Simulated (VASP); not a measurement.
# Co3Ni5BRu15 in VASP: a series of runs

Runs on Co3Ni5BRu15. Level: PBE. Tasks: single point.

Everything below comes from runs of VASP 6.6.1. Logs are shortened: lines on timing, memory, paths and dates and some standing lists are left out, and cuts for length are marked.

### 1 The cell of the first run

The cell holds a disordered packing, 24 atoms: a = 6.661 Å, b = 7.116 Å, c = 6.538 Å, α = 90.26°, β = 85.78°, γ = 82.93°.

### 2 Single point, PBE

Input file INCAR:

```
SYSTEM = Co3Ni5BRu15
ALGO = Normal ; EDIFF = 1E-6
ENCUT = 520 ; GGA = PE
ISIF = 2 ; ISMEAR = -1
ISYM = 0 ; LASPH = .True.
LCHARG = .True. ; LELF = .True.
LREAL = Auto ; LVHAR = .True.
LWAVE = .False. ; NBANDS = 163
NELM = 60 ; PREC = Accurate
SIGMA = 0.2077
```

Input file KPOINTS:

```
Automatic mesh
0
Gamma
  1 1 1
  0.25 0.25 0.25
```

Input file POSCAR:

```
Co3Ni5BRu15
1.0
    6.6433420000      0.4249620000      0.2441070000
    0.4249620000      7.1034400000     -0.0231330000
    0.2441070000     -0.0231330000      6.5337520000
Ru Ni Co B
15 5 3 1
Direct
    0.4005118289      0.3847209459      0.0068501236
    0.5982221964      0.3801732199      0.3130315202
    0.9032745179      0.6622148129      0.2306460947
    0.7292530492      0.2078497118      0.8823235735
    0.6490899018      0.9640291001      0.1976144023
    0.2997016513      0.1297435642      0.3785690193
    0.8767289233      0.8895594069      0.7908334308
    0.0862620834      0.1255511114      0.8076295512
    0.8562625386      0.1269491182      0.4687885360
    0.0461327785      0.2975288389      0.1490482651
    0.9603017986      0.5437895686      0.8398973657
    0.6157641388      0.6733843346     -0.0021364351
    0.6523041810      0.5561749570      0.6396457929
    0.4696035325      0.0277439463      0.6648560109
    0.3532245758      0.3651204366      0.6646840498
    0.3356535150      0.7296700911      0.7038300636
    1.0062682860      0.4131645897      0.5117648487
    0.0544803339      0.9495981513      0.1073602156
    0.2334759020      0.7066248441      0.0487860957
    0.0968010249      0.8162217307      0.4469739362
    0.3432941899      0.0240337770      0.9982050832
    0.2669147796      0.4918155859      0.3357171199
    0.4764689641      0.7211826908      0.3697824328
    0.7713758441      0.8346680588      0.4955214298
```

Potentials or basis: VASP PAW PBE potentials, release 64 (Ru_pv, Ni, Co, B).

The run is started by

```
> cat potpaw_PBE.64/Ru_pv/POTCAR potpaw_PBE.64/Ni/POTCAR potpaw_PBE.64/Co/POTCAR potpaw_PBE.64/B/POTCAR > POTCAR
> mpirun -np 1 vasp_std > vasp.out
```

OUTCAR:

```text
SYSTEM = Co3Ni5BRu15
   EDIFF = 1E-6
   ENCUT = 520
   GGA = PE
   ISIF = 2
   ISMEAR = -1
   ISYM = 0
   LASPH = .True.
   LREAL = Auto
   NELM = 60
   PREC = Accurate

 ion  position               nearest neighbor table
   1  0.401  0.385  0.007-  15 2.29  22 2.35  19 2.43   4 2.47   2 2.47  10 2.62  21 2.64  12 2.64
                             6 3.12  13 3.16  16 3.17  11 3.28   8 3.29  14 3.34
   2  0.598  0.380  0.313-  22 2.25   1 2.47  23 2.48  13 2.54   9 2.60  15 2.73   6 2.84  12 2.95
                             5 3.02   3 3.05  10 3.08   4 3.09  17 3.13
   3  0.903  0.662  0.231-  24 2.18  20 2.34  19 2.48  18 2.50  12 2.53   5 2.59  17 2.63  11 2.67
                            10 2.69  22 2.71  23 2.90   2 3.05  13 3.19   7 3.31
   4  0.729  0.208  0.882-   8 2.39   7 2.41   1 2.47  14 2.75   5 2.76   9 2.81  13 2.96  10 2.96
                            11 3.00  15 3.07  21 3.07   2 3.09  18 3.12
   5  0.649  0.964  0.198-  24 2.32  23 2.43  12 2.48  21 2.49   3 2.59   6 2.67   9 2.67  18 2.71
                             4 2.76   7 2.97   2 3.02  14 3.21
   6  0.300  0.130  0.379-  14 2.33  10 2.53  22 2.58  15 2.58  21 2.58   5 2.67  17 2.72  20 2.77
                             2 2.84  18 2.89   9 2.97  23 3.00   8 3.05   1 3.12
   7  0.877  0.890  0.791-  24 2.15   8 2.32   4 2.41  11 2.48  18 2.52  20 2.61   9 2.71  12 2.75
                            14 2.95   5 2.97  16 3.14  13 3.15  19 3.17   3 3.31
   8  0.086  0.126  0.808-  21 2.24   7 2.32  18 2.34   4 2.39  10 2.52  14 2.66  15 2.73   9 2.78
                            17 2.85  11 2.99   6 3.05  16 3.13  20 3.21   1 3.29
   9  0.856  0.127  0.469-  24 2.23  17 2.40  20 2.56   2 2.60   5 2.67   7 2.71  10 2.73   8 2.78
                             4 2.81  18 2.83  14 2.96   6 2.97  13 3.34
  10  0.046  0.298  0.149-  18 2.48  17 2.49  22 2.51   8 2.52   6 2.53   1 2.62   3 2.69  21 2.72
                            11 2.73   9 2.73   4 2.96   2 3.08
  11  0.960  0.544  0.840-  17 2.32   7 2.48  13 2.51  12 2.51   3 2.67  19 2.72  10 2.73  15 2.92
                             8 2.99   4 3.00  16 3.05   1 3.28
  12  0.616  0.673  0.998-  13 2.47   5 2.48  11 2.51  19 2.53   3 2.53  23 2.54   1 2.64   7 2.75
                            16 2.77  21 2.90   2 2.95
  13  0.652  0.556  0.640-  16 2.32  24 2.40  23 2.42  12 2.47  11 2.51  17 2.53   2 2.54  15 2.54
                             4 2.96   7 3.15   1 3.16   3 3.19   9 3.34
  14  0.470  0.028  0.665-  21 2.28   6 2.33  16 2.41  15 2.43  24 2.48   8 2.66   4 2.75  23 2.90
                             7 2.95   9 2.96   5 3.21   1 3.34
  15  0.353  0.365  0.665-   1 2.29  22 2.42  14 2.43  13 2.54  17 2.57   6 2.58  16 2.59   2 2.73
                             8 2.73  11 2.92   4 3.07
  16  0.336  0.730  0.704-  23 2.31  13 2.32  19 2.32  14 2.41  20 2.43  15 2.59  12 2.77  21 2.85
                            22 3.03  11 3.05   8 3.13   7 3.14   1 3.17
  17  0.006  0.413  0.512-  22 2.15  11 2.32   9 2.40  10 2.49  13 2.53  15 2.57   3 2.63   6 2.72
                             8 2.85  20 3.03   2 3.13
  18  0.054  0.950  0.107-  19 1.99  21 2.13   8 2.34  20 2.44  10 2.48   3 2.50   7 2.52   5 2.71
                             9 2.83   6 2.89   4 3.12
  19  0.233  0.707  0.049-  18 1.99  16 2.32   1 2.43  22 2.43  21 2.47   3 2.48  12 2.53  11 2.72
                            23 2.75  20 2.77   7 3.17
  20  0.097  0.816  0.447-  24 2.16   3 2.34  16 2.43  18 2.44  22 2.52  23 2.55   9 2.56   7 2.61
                             6 2.77  19 2.77  17 3.03   8 3.21
  21  0.343  0.024  0.998-  18 2.13   8 2.24  14 2.28  19 2.47   5 2.49   6 2.58   1 2.64  10 2.72
                            16 2.85  12 2.90   4 3.07
  22  0.267  0.492  0.336-  17 2.15   2 2.25  23 2.29   1 2.35  15 2.42  19 2.43  10 2.51  20 2.52
                             6 2.58   3 2.71  16 3.03
  23  0.476  0.721  0.370-  22 2.29  16 2.31  24 2.41  13 2.42   5 2.43   2 2.48  12 2.54  20 2.55
                            19 2.75  14 2.90   3 2.90   6 3.00
  24  0.771  0.835  0.496-   7 2.15  20 2.16   3 2.18   9 2.23   5 2.32  13 2.40  23 2.41  14 2.48

IMPORTANT INFORMATION: All symmetrisations will be switched off!
NOSYMM: (Re-)initialisation of all symmetry stuff for point group C_1.

----------------------------------------------------------------------------------------

                                     Primitive cell

  volume of cell :     306.7200

  direct lattice vectors                    reciprocal lattice vectors
     6.643342000  0.424962000  0.244107000     0.151315808 -0.009070956 -0.005685414
     0.424962000  7.103440000 -0.023133000    -0.009070956  0.141322264  0.000839256
     0.244107000 -0.023133000  6.533752000    -0.005685414  0.000839256  0.153266800

  length of vectors
     6.661394288  7.116177884  6.538351364     0.151694034  0.141615568  0.153374510

  position of ions in fractional coordinates (direct lattice)
     0.400511829  0.384720946  0.006850124
     0.598222196  0.380173220  0.313031520
     0.903274518  0.662214813  0.230646095
     0.729253049  0.207849712  0.882323574
     0.649089902  0.964029100  0.197614402
     0.299701651  0.129743564  0.378569019
[... 16 lines left out ...]
     0.476468964  0.721182691  0.369782433
     0.771375844  0.834668059  0.495521430

  ion indices of the primitive-cell ions
   primitive index   ion index
                 1           1
                 2           2
                 3           3
                 4           4
                 5           5
                 6           6
[... 16 lines left out ...]
                23          23
                24          24

----------------------------------------------------------------------------------------

 KPOINTS: Automatic mesh

Automatic generation of k-mesh.
 Grid dimensions read from file:
 generate k-points for:    1    1    1

 Generating k-lattice:

  Cartesian coordinates                     Fractional coordinates (reciprocal lattice)
     0.151315808 -0.009070956 -0.005685414     1.000000000 -0.000000000 -0.000000000
    -0.009070956  0.141322264  0.000839256     0.000000000  1.000000000 -0.000000000
    -0.005685414  0.000839256  0.153266800     0.000000000 -0.000000000  1.000000000

  Length of vectors
     0.151694034  0.141615568  0.153374510

  Shift w.r.t. Gamma in fractional coordinates (k-lattice)
     0.250000000  0.250000000  0.250000000

 Subroutine IBZKPT returns following result:
 ===========================================

 Found      1 irreducible k-points:

 Following reciprocal coordinates:
            Coordinates               Weight
  0.250000  0.250000  0.250000      2.000000
   k-points           NKPTS =      1   k-points in BZ     NKDIM =      1   number of bands    NBANDS=    163
   number of dos      NEDOS =    301   number of ions     NIONS =     24
   total plane-waves  NPLWV = 135000
   dimension x,y,z NGX =    50 NGY =   54 NGZ =   50
   dimension x,y,z NGXF=   100 NGYF=  108 NGZF=  100
   ions per type =              15   5   3   1
   NGX,Y,Z   is equivalent  to a cutoff of  12.48, 12.62, 12.71 a.u.
   NGXF,Y,Z  is equivalent  to a cutoff of  24.96, 25.23, 25.43 a.u.
 SYSTEM =  Co3Ni5BRu15
   PREC   = accura    normal or accurate (medium, high low for compatibility)
   ISTART =      0    job   : 0-new  1-cont  2-samecut
   ICHARG =      2    charge: 1-file 2-atom 10-const
   ISPIN  =      1    spin polarized calculation?
   LNONCOLLINEAR =      F non collinear calculations
   LSORBIT =      F    spin-orbit coupling
   LASPH  =      T    aspherical Exc in radial PAW
   ENCUT  =  520.0 eV  38.22 Ry    6.18 a.u.  12.39 13.23 12.16*2*pi/ulx,y,z
   NELM   =     60;   NELMIN=  2; NELMDL= -5     # of ELM steps
   EDIFF  = 0.1E-05   stopping-criterion for ELM
   LREAL  =      T    real-space projection
   EDIFFG = 0.1E-04   stopping-criterion for IOM
   NSW    =      0    number of steps for IOM
   IBRION =     -1    ionic relax: 0-MD 1-quasi-New 2-CG
   NFREE  =      0    steps in history (QN), initial steepest desc. (CG)
   ISIF   =      2    stress and relaxation
   ISYM   =      0    0-nonsym 1-usesym 2-fastsym
   POTIM  = 0.5000    time-step for ionic-motion
   TEBEG  =    0.0;   TEEND  =   0.0 temperature during run
   PSTRESS=    0.0 pullay stress
   NELECT =     290.0000    total number of electrons
   NUPDOWN=      -1.0000    fix difference up-down
   EMIN   =  10.00;   EMAX   =-10.00  energy-range for DOS
   EFERMI =   0.00;   METHOD = LEGACY
   ISMEAR =    -1;   SIGMA  =   0.21  broadening in eV -4-tet -1-fermi 0-gaus
   EFERMI_NEDOS =   21; number of points for ismear=-14 and -15
   IALGO  =     38    algorithm
   IMIX   =      4    mixing-type and parameters
     AMIX     =   0.40;   BMIX     =  1.00
     AMIX_MAG =   1.60;   BMIX_MAG =  1.00
  volume/ion in A,a.u.               =      12.78        86.24
  Fermi-wavevector in a.u.,A,eV,Ry     =   1.606794  3.036400 35.127335  2.581786
  Thomas-Fermi vector in A             =   2.702925
   LORBIT       =      0    0 simple, 1 ext, 2 COOP (PROOUT), +10 PAW based schemes
   GGA     = PE    functional components
   LHFCALC =     F    Hartree Fock is set to
   AEXX    =    0.0000 exact exchange contribution
   IVDW    =     0    specifies the selected vdW correction
   LEPSILON=     F    determine dielectric tensor
   LRPA    =     F    only Hartree local field effects (RPA)
 non-spin polarized calculation
  energy-cutoff  :      520.00
  volume of cell :      306.72
 maximum number of plane-waves:      8262
 NGX is ok and might be reduce to    50
   NGX = 25   NGY = 27   NGZ = 25

 number of electron     290.0000022 magnetization

 Free energy of the ion-electron system (eV)
  ---------------------------------------------------
  ext. energy  EPLUGINS =         0.00000000
  ---------------------------------------------------
  free energy    TOTEN  =      -182.06015577 eV

  energy without entropy =     -177.29337159  energy(sigma->0) =     -179.67676368

 E-fermi :  11.4146     XC(G=0): -13.5776

 val. band max:       11.4035420532   @ k =   0.2500   0.2500   0.2500
 cond. band min:      11.4274773149   @ k =   0.2500   0.2500   0.2500
 fundamental gap:      0.0239352617
 Fermi energy:        11.4146027801

 k-point     1 :       0.2500    0.2500    0.2500
  band No.  band energies     occupation
      1     -32.5747      2.00000
      2     -32.4894      2.00000
      3     -32.3129      2.00000
      4     -32.1342      2.00000
      5     -32.0685      2.00000
      6     -32.0320      2.00000
[... 149 lines left out ...]
    156      12.0623      0.08470
    157      12.0852      0.07621
 [bands above 157 left out]

------------------------ aborting loop because EDIFF is reached ----------------------------------------

  FORCE on cell =-STRESS in cart. coord.  units (eV):
  Direction    XX          YY          ZZ          XY          YZ          ZX
  --------------------------------------------------------------------------------------
  -------------------------------------------------------------------------------------
  Total       32.0483555     24.2539525     32.3487212     -4.9953711      6.3901107      3.1551096
  in kB      167.4072558    126.6925423    168.9762412    -26.0937372     33.3792756     16.4809778
  external PRESSURE =     154.3586798 kB  Pullay stress =       0.0000000 kB

 VOLUME and BASIS-vectors are now :
 -----------------------------------------------------------------------------
  energy-cutoff  :      520.00
  volume of cell :      306.72
      direct lattice vectors                 reciprocal lattice vectors
     6.643342000  0.424962000  0.244107000     0.151315808 -0.009070956 -0.005685414
     0.424962000  7.103440000 -0.023133000    -0.009070956  0.141322264  0.000839256
     0.244107000 -0.023133000  6.533752000    -0.005685414  0.000839256  0.153266800

 POSITION                                       TOTAL-FORCE (eV/Angst)
 -----------------------------------------------------------------------------------
      2.82590      2.90289      0.13363        -1.088463     -0.445017      0.526792
      4.21217      2.94752      2.18251         3.033165     -1.556180     -0.759909
      6.33848      5.08253      1.71216        -0.911177     -2.025822      0.986242
      5.14839      1.76594      5.93809        -1.738431      2.430065      0.293728
      4.77004      7.11919      1.42731         0.726575      1.688293      0.096302
      2.13857      1.04023      2.54363        -0.555069      0.018988     -1.311737
[... 16 lines left out ...]
      3.56209      5.31681      2.51569         0.361457      1.208298     -0.234649
      5.60018      6.24536      3.40660        -0.808818     -0.085705     -0.391659
 -----------------------------------------------------------------------------------
    total drift:                                0.003150      0.007275     -0.004518

  FREE ENERGIE OF THE ION-ELECTRON SYSTEM (eV)
  ---------------------------------------------------
  free  energy   TOTEN  =      -182.0601557688 eV

  energy  without entropy=     -177.2933715868  energy(sigma->0) =     -179.67676368
```

Run time: 3.4 min. Hardware: 1 thread of Intel Xeon Platinum 8488C (Sapphire Rapids), shared host; peak memory 0.38 GiB.

What came out:

```
Free energy   : -182.0602 eV
Pressure      : 15.4 GPa
Largest force : 5.763 eV/Å
```

Forces on the atoms (eV/Å):
```
Ru  -1.088 -0.445  0.527
Ru   3.033 -1.556 -0.760
Ru  -0.911 -2.026  0.986
Ru  -1.738  2.430  0.294
Ru   0.727  1.688  0.096
Ru  -0.555  0.019 -1.312
Ru  -1.881 -3.201 -1.125
Ru   1.412  2.616 -3.065
Ru  -0.362 -0.325  0.333
Ru  -1.716  0.473 -1.249
Ru   1.928 -1.225  1.075
Ru  -1.096 -0.271  0.831
Ru   2.315  0.290 -0.800
Ru   3.894 -2.318 -0.263
Ru  -0.341  0.713 -1.434
Ni  -2.277  0.329  0.923
Ni  -1.020 -0.255  0.749
Ni  -4.423  2.395  2.812
Ni   1.790 -2.740 -0.121
Ni   0.957  0.571  0.964
Co   3.161  0.124  1.692
Co  -1.361  1.590 -0.526
Co   0.361  1.208 -0.235
B   -0.809 -0.086 -0.392
```

Stress tensor (GPa, compression positive):
```
16.74 -2.61  1.65
-2.61 12.67  3.34
 1.65  3.34 16.90
```

Caveat: the k points lie up to 0.96 Å⁻¹ apart; the atoms stand as in a frame of molecular dynamics.

### 3 Single point, PBE

Input file INCAR:

```
SYSTEM = Co3Ni5BRu15
PREC     = Accurate       ! precision mode
ENCUT    = 520            ! plane-wave cutoff, eV
EDIFF    = 1E-7           ! SCF threshold, eV
ISMEAR   = -1             ! smearing method
SIGMA    = 0.05           ! smearing width, eV
LREAL    = Auto         
LASPH    = .True.         ! aspherical terms in the spheres
NELM     = 100            ! most SCF steps
ALGO     = Normal         ! electronic algorithm
ISIF     = 2              ! what is computed and relaxed
LWAVE    = .False.        ! write WAVECAR
LCHARG   = .False.        ! write CHGCAR
GGA      = PE             ! functional
ISYM     = 0            
NBANDS   = 163            ! bands
```

KPOINTS is that of step 2.

Input file POSCAR:

```
Co3Ni5BRu15
1.0
    6.6433420000      0.4249620000      0.2441070000
    0.4249620000      7.1034400000     -0.0231330000
    0.2441070000     -0.0231330000      6.5337520000
Ru Ni Co B
15 5 3 1
Direct
    0.3745796464      0.4082818165      0.9989842390
    0.6354122551      0.3777170546      0.2709331712
    0.8571983290      0.6612034945      0.2835804769
    0.7215070247      0.2494786582      0.8614424414
    0.6650519971      0.0043900389      0.1973459824
    0.3179022522      0.1229719000      0.3832140467
    0.8751532017      0.8716570931      0.8371035541
    0.1314185734      0.1198365541      0.7669853379
    0.8238915681      0.0999892606      0.5006407272
    0.0246978637      0.3164814834      0.1464523362
    0.0014237621      0.5173903913      0.8623890594
    0.5986803575      0.6900857407      1.0201035618
    0.6791377266      0.5743015024      0.6332940160
    0.5033800673     -0.0027585248      0.7077934071
    0.3836058818      0.3587341321      0.6310165607
    0.3003870759      0.6927675305      0.7248380721
    0.9905165129      0.3989579082      0.5299114626
    0.0119827267      0.9918124002      0.1889542990
    0.1957400131      0.7180561033      0.0885537566
    0.1089063684      0.8621977490      0.4973002363
    0.3508462821      0.0767302345      0.0270157127
    0.2390348960      0.5165675210      0.3473020808
    0.4597385718      0.7668662054      0.3714823447
    0.7305983688      0.8483343478      0.5329478900
```

Potentials or basis: VASP PAW PBE potentials, release 64 (Ru_pv, Ni, Co, B).

The run is started by

```
> cat potpaw_PBE.64/Ru_pv/POTCAR potpaw_PBE.64/Ni/POTCAR potpaw_PBE.64/Co/POTCAR potpaw_PBE.64/B/POTCAR > POTCAR
> mpirun -np 1 vasp_std > vasp.out
```

It took 3.8 min on 1 thread of Intel Xeon Platinum 8488C (Sapphire Rapids), shared host; peak memory 0.38 GiB.

Results (log left out):

```
Free energy   : -184.5666 eV
Pressure      : 6.1 GPa
Largest force : 3.099 eV/Å
```

Forces in eV/Å, atoms in the order of the input:
```
Ru   0.130  0.216  0.342
Ru  -0.803  0.647  0.384
Ru   0.511  0.373  0.023
Ru  -0.511  0.333  1.173
Ru  -1.287 -0.728 -1.695
Ru  -0.577  0.293 -0.037
Ru  -0.288 -0.603 -0.100
Ru  -0.708  0.377 -0.589
Ru   0.669  2.621  1.512
Ru  -0.050 -1.182  0.831
Ru  -0.054  0.785 -0.376
Ru   0.152 -0.661 -0.434
Ru  -0.031  0.627  0.401
Ru  -0.175 -0.115 -0.375
Ru   0.824 -0.104 -0.087
Ni   0.107  0.248  0.641
Ni   0.197 -1.390 -0.402
Ni   1.507  0.489 -1.649
Ni   0.582  1.153 -0.561
Ni   0.008 -1.213 -0.416
Co  -1.116 -0.439  1.741
Co   0.471  0.033  0.177
Co  -0.019  0.184  0.362
B    0.461 -1.944 -0.865
```

Stress tensor (GPa, compression positive):
```
 4.77  0.05 -1.65
 0.05  3.32  1.74
-1.65  1.74 10.23
```

Levels at points of the mesh, in eV from the Fermi level:
| k point | band 142 | band 143 | band 144 | band 145 | band 146 | band 147 | band 148 | band 149 |
| --- | --- | --- | --- | --- | --- | --- | --- | --- |
| (0.25, 0.25, 0.25) | -0.17 | -0.16 | -0.08 | -0.03 | 0.02 | 0.10 | 0.14 | 0.17 |

Caveat: the k points lie up to 0.96 Å⁻¹ apart; the atoms stand as in a frame of molecular dynamics.

(Continued in part 2 of 2.)
